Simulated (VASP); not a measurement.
# TiAu (P6_3mc) in VASP: relaxation of cell and atoms with PBEsol

Aim: the relaxation of cell and atoms of TiAu with PBEsol.

All numbers are computed with VASP 6.6.1; they aren't measurements. Logs are shortened: lines on timing, memory, paths and dates and some standing lists are left out, and cuts for length are marked.

## 1. The cell of the first run

Symmetry: P6_3mc, No. 186, hexagonal system. Conventional cell: a = 4.000 Å, b = 4.000 Å, c = 6.532 Å, α = 90.00°, β = 90.00°, γ = 120.00°. Ti (site symmetry 3m) has 4 Au at 2.45 Å within 3.2 Å. Au (site symmetry 3m) has 4 Ti at 2.45 Å within 3.2 Å.

## 2. Relaxation of cell and atoms, PBEsol

File INCAR:

```
SYSTEM = TiAu
ALGO = Normal
EDIFF = 1E-7
EDIFFG = -0.03
ENCUT = 600
GGA = PS
IBRION = 2
ISIF = 3
ISMEAR = 0
LASPH = .TRUE.
LCHARG = .FALSE.
LREAL = .FALSE.
LWAVE = .FALSE.
NELM = 60
NSW = 80
PREC = Accurate
SIGMA = 0.1
```

File KPOINTS:

```
k-points
0
G
  7 7 4
  0 0 0
```

File POSCAR:

```
TiAu
1.0
    4.0000000000      0.0000000000      0.0000000000
   -2.0000000000      3.4641016151      0.0000000000
    0.0000000000      0.0000000000      6.5320000000
Ti Au
2 2
Direct
    0.3333333333      0.6666666667      0.0000000000
    0.6666666667      0.3333333333      0.5000000000
    0.3333333333      0.6666666667      0.3750000000
    0.6666666667      0.3333333333      0.8750000000
```

Potentials or basis: VASP PAW PBE potentials, release 64 (Ti_sv, Au).

On the command line:

```console
$ cat potpaw_PBE.64/Ti_sv/POTCAR potpaw_PBE.64/Au/POTCAR > POTCAR
$ mpirun -np 1 vasp_std > vasp.out
```

OUTCAR:

```text
SYSTEM = TiAu
   EDIFF = 1E-7
   EDIFFG = -0.03
   ENCUT = 600
   GGA = PS
   IBRION = 2
   ISIF = 3
   ISMEAR = 0
   LASPH = .TRUE.
   LREAL = .FALSE.
   NELM = 60
   NSW = 80
   PREC = Accurate

 ion  position               nearest neighbor table
   1  0.333  0.667  0.000-   4 2.45   4 2.45   4 2.45   3 2.45
   2  0.667  0.333  0.500-   3 2.45   3 2.45   3 2.45   4 2.45
   3  0.333  0.667  0.375-   2 2.45   2 2.45   2 2.45   1 2.45
   4  0.667  0.333  0.875-   1 2.45   1 2.45   1 2.45   2 2.45

  LATTYP: Found a hexagonal cell.
 ALAT       =     4.0000000000
 C/A-ratio  =     1.6330000000

  Lattice vectors:

 A1 = (   4.0000000000,   0.0000000000,   0.0000000000)
 A2 = (  -2.0000000000,   3.4641016151,   0.0000000000)
 A3 = (   0.0000000000,   0.0000000000,   6.5320000000)

Analysis of symmetry for initial positions (statically):
=====================================================================
 Subroutine PRICEL returns:
 Original cell was already a primitive cell.

 Routine SETGRP: Setting up the symmetry group for a
 hexagonal supercell.

 Subroutine GETGRP returns: Found 12 space group operations
 (whereof  6 operations were pure point group operations)
 out of a pool of 24 trial point group operations.

The static configuration has the point symmetry C_3v.
 The point group associated with its full space group is C_6v.

Analysis of symmetry for dynamics (positions and initial velocities):
=====================================================================
 Subroutine PRICEL returns:
 Original cell was already a primitive cell.

 Routine SETGRP: Setting up the symmetry group for a
 hexagonal supercell.

 Subroutine GETGRP returns: Found 12 space group operations
 (whereof  6 operations were pure point group operations)
 out of a pool of 24 trial point group operations.

The dynamic configuration has the point symmetry C_3v.
 The point group associated with its full space group is C_6v.

 Subroutine INISYM returns: Found 12 space group operations
 (whereof  6 operations are pure point group operations),
 and found     1 'primitive' translations

----------------------------------------------------------------------------------------

                                     Primitive cell

  volume of cell :      90.5100

  direct lattice vectors                    reciprocal lattice vectors
     4.000000000  0.000000000  0.000000000     0.250000000  0.144337567  0.000000000
    -2.000000000  3.464101615  0.000000000     0.000000000  0.288675135  0.000000000
     0.000000000  0.000000000  6.532000000     0.000000000  0.000000000  0.153092468

  length of vectors
[... 107 lines left out ...]
  Fermi-wavevector in a.u.,A,eV,Ry     =   1.306457  2.468846 23.222837  1.706830
  Thomas-Fermi vector in A             =   2.437258
   LORBIT       =      0    0 simple, 1 ext, 2 COOP (PROOUT), +10 PAW based schemes
   GGA     = PS    functional components
   LHFCALC =     F    Hartree Fock is set to
   AEXX    =    0.0000 exact exchange contribution
   IVDW    =     0    specifies the selected vdW correction
   LEPSILON=     F    determine dielectric tensor
   LRPA    =     F    only Hartree local field effects (RPA)
 conjugate gradient relaxation of ions
 non-spin polarized calculation
 Gauss-broadening in eV      SIGMA  =   0.10
  energy-cutoff  :      600.00
  volume of cell :       90.51
 maximum number of plane-waves:      3034
 NGX is ok and might be reduce to    32
   NGX = 15   NGY = 15   NGZ = 27

--------------------------------------- Ionic step        1  -------------------------------------------

 number of electron      46.0000002 magnetization

 Free energy of the ion-electron system (eV)
  ---------------------------------------------------
  ext. energy  EPLUGINS =         0.00000000
  ---------------------------------------------------
  free energy    TOTEN  =       -22.01947081 eV

  energy without entropy =      -21.95921857  energy(sigma->0) =      -21.98934469

------------------------ aborting loop because EDIFF is reached ----------------------------------------

  FORCE on cell =-STRESS in cart. coord.  units (eV):
  Direction    XX          YY          ZZ          XY          YZ          ZX
  --------------------------------------------------------------------------------------
  -------------------------------------------------------------------------------------
  Total        3.6284144      3.6284144      3.4454839      0.0000000      0.0000000      0.0000000
  in kB       64.2289288     64.2289288     60.9907560      0.0000000      0.0000000      0.0000000
  external PRESSURE =      63.1495378 kB  Pullay stress =       0.0000000 kB
[... 25 lines left out ...]
--------------------------------------- Ionic step        2  -------------------------------------------

 number of electron      45.9999995 magnetization

 E-fermi :   4.8526     XC(G=0):  -9.9540

 val. band max:        4.8523164799   @ k =   0.1429   0.1429   0.2500
 cond. band min:       4.8580070889   @ k =   0.2857   0.2857   0.0000
 fundamental gap:      0.0056906089
 Fermi energy:         4.8526484907

 k-point     1 :       0.0000    0.0000    0.0000
  band No.  band energies     occupation
      1     -52.6197      2.00000
      2     -52.6183      2.00000
      3     -28.9771      2.00000
      4     -28.9771      2.00000
      5     -28.9770      2.00000
      6     -28.9770      2.00000
[... 778 lines left out ...]
  FREE ENERGIE OF THE ION-ELECTRON SYSTEM (eV)
  ---------------------------------------------------
  free  energy   TOTEN  =       -22.1321709067 eV

  energy  without entropy=      -22.0678626465  energy(sigma->0) =      -22.10001678

[... ionic steps 4 to 31 ...]

--------------------------------------- Ionic step       32  -------------------------------------------

 number of electron      45.9999995 magnetization

------------------------ aborting loop because EDIFF is reached ----------------------------------------
[... 71 lines left out ...]
--------------------------------------- Ionic step       34  -------------------------------------------

 number of electron      45.9999994 magnetization

 Free energy of the ion-electron system (eV)
  ---------------------------------------------------
  ext. energy  EPLUGINS =         0.00000000
  ---------------------------------------------------
  free energy    TOTEN  =       -23.19853514 eV

  energy without entropy =      -23.16688910  energy(sigma->0) =      -23.18271212

 E-fermi :   6.1507     XC(G=0): -10.6406

 val. band max:        6.1406006624   @ k =   0.1429   0.0000   0.0000
 cond. band min:       6.2101540492   @ k =   0.2857   0.1429   0.0000
 fundamental gap:      0.0695533867
 Fermi energy:         6.1507122854

 k-point     1 :       0.0000    0.0000    0.0000
  band No.  band energies     occupation
      1     -51.1260      2.00000
      2     -51.1201      2.00000
      3     -27.5126      2.00000
      4     -27.4873      2.00000
      5     -27.4873      2.00000
      6     -27.4694      2.00000
[... 740 lines left out ...]
  FREE ENERGIE OF THE ION-ELECTRON SYSTEM (eV)
  ---------------------------------------------------
  free  energy   TOTEN  =       -23.1985351416 eV

  energy  without entropy=      -23.1668891030  energy(sigma->0) =      -23.18271212

 reached required accuracy - stopping structural energy minimisation
```

OSZICAR:

```text
N       E                     dE             d eps       ncg     rms          rms(c)
DAV:   1     0.551852693742E+03    0.55185E+03   -0.25295E+04  1296   0.205E+03
DAV:   2     0.408486295805E+02   -0.51100E+03   -0.49930E+03  1313   0.547E+02
DAV:   3    -0.195476754160E+02   -0.60396E+02   -0.59210E+02  2165   0.155E+02
DAV:   4    -0.250555901998E+02   -0.55079E+01   -0.54082E+01  1936   0.409E+01
[... 423 lines left out ...]
DAV:   3    -0.231985367429E+02    0.41573E-03   -0.11298E-03  1564   0.265E-01    0.209E-02
DAV:   4    -0.231985363647E+02    0.37827E-06   -0.11527E-04  1550   0.936E-02    0.108E-02
DAV:   5    -0.231985356054E+02    0.75930E-06   -0.10148E-05  1965   0.214E-02    0.599E-03
DAV:   6    -0.231985351186E+02    0.48674E-06   -0.16339E-06  1679   0.833E-03    0.200E-03
DAV:   7    -0.231985351416E+02   -0.23009E-07   -0.81614E-08   921   0.261E-03
  34 F= -.23198535E+02 E0= -.23182712E+02  d E =-.539758E-03
```

Run time: 26 min. Hardware: 1 thread of Intel Xeon Platinum 8488C (Sapphire Rapids), shared host; peak memory 0.3 GiB.

Results:

```
Free energy                           : -23.1985 eV
Relaxed volume                        : 22.24 Å³/atom
Relaxed cell                          : a = 4.424 Å, b = 4.424 Å, c = 5.249 Å, α = 90.00°, β = 90.00°, γ = 120.00°
Space group after relaxing (to 0.1 Å) : P6_3/mmc (No. 194)
Pressure after relaxing               : 0.0 GPa
Largest force after relaxing          : 0.008 eV/Å
Band gap on the k mesh                : zero (bands 23 and 24 overlap by 1.24 eV)
```

Forces in eV/Å, atoms in the order of the input:
```
Ti   0.000  0.000  0.008
Ti   0.000  0.000  0.008
Au   0.000  0.000 -0.008
Au   0.000  0.000 -0.008
```

Final structure:
```
CELL_PARAMETERS angstrom
4.42372 0.00000 0.00000
-2.21186 3.83105 0.00000
0.00000 0.00000 5.24903
ATOMIC_POSITIONS crystal
Ti 0.33333 0.66667 0.93737
Ti 0.66667 0.33333 0.43737
Au 0.33333 0.66667 0.43763
Au 0.66667 0.33333 0.93763
```

Caveat: a cell axis changed by over 15 % at a fixed basis, so the end point is rough; the PAW data sets were made with another functional, which shifts forces and pressure a little; spin-orbit coupling is left out, which moves the levels of the heavy elements.

The gap in the log of VASP goes by the Fermi energy; the results here count the filled bands.